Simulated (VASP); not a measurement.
VASP runs on SnSe2 (atoms displaced from the space group 164 structure) share one base input (PBE GGA, plane waves, VASP's PBE PAW potentials (set 64)) and change the settings named in each case.

### KPOINTS
```
Automatic mesh
0
Gamma
6 6 3
0 0 0
```

**INCAR**
```
LWAVE  =  .False.
ISIF  =  2   ! forces and stress, cell fixed
GGA  =  PE   ! PBE
NELM  =  100   ! most electronic steps
ISMEAR  =  0   ! Gaussian
ALGO  =  Normal   ! blocked Davidson
PREC  =  Accurate
SIGMA  =  0.05
LASPH  =  .True.   ! aspherical one-centre terms
LCHARG  =  .False.
LMAXMIX  =  4
EDIFF  =  1E-6
LREAL  =  .False.
SYSTEM  =  SnSe2
ENCUT  =  400   ! plane-wave cut-off (eV)
```

**POSCAR**
```
SnSe2
1
    1.9012880000    -3.2833080000     0.0000000000
    1.9012880000     3.2833080000     0.0000000000
    0.0000000000     0.0000000000     6.3106940000
Sn Se
1 2
Direct
  0.0000000000   0.0000000000   0.0000000000
  0.3333330000   0.6666670000   0.2500000000
  0.6883030000   0.3549690000   0.7500000000
```

POTCAR, in this order: Sn_d Se (PBE.64 set). Program: vasp_std.

```
change                             E(σ→0) (eV/atom)  pressure (GPa)  largest force (eV/Å)  irreducible k-points
---------------------------------  ----------------  --------------  --------------------  --------------------
base run                                    -3.9263            3.93                 0.472                    56
KPOINTS 2×2×1 Monkhorst-Pack mesh           -4.1105            2.20                 0.505                     2
KPOINTS 3×3×2 Monkhorst-Pack mesh           -3.7854            5.32                 0.330                     9
KPOINTS 5×5×2 Monkhorst-Pack mesh           -3.9185            4.03                 0.467                    25
KPOINTS 7×7×4 Monkhorst-Pack mesh               ___             ___                   ___                    98
```

### Question
Fill in the missing entries.

### Answer

- KPOINTS 7×7×4 Monkhorst-Pack mesh, E(σ→0) (eV/atom): -3.9306
- KPOINTS 7×7×4 Monkhorst-Pack mesh, pressure (GPa): 3.88
- KPOINTS 7×7×4 Monkhorst-Pack mesh, largest force (eV/Å): 0.493

Unless said otherwise, spin-orbit coupling is left out, though it shifts the bands of the heavy elements here.

Left out are runs that ran out of time, are held back, or changed the cell or the kind of run, fixed moments of cells without a moment, rows past the twelfth, gaps on odd meshes, pressures of charged cells and columns that move by less than the noise.

The compound is SnSe2 in the 1T layered structure. The cell was not relaxed at this level, it is distorted from the ideal structure.
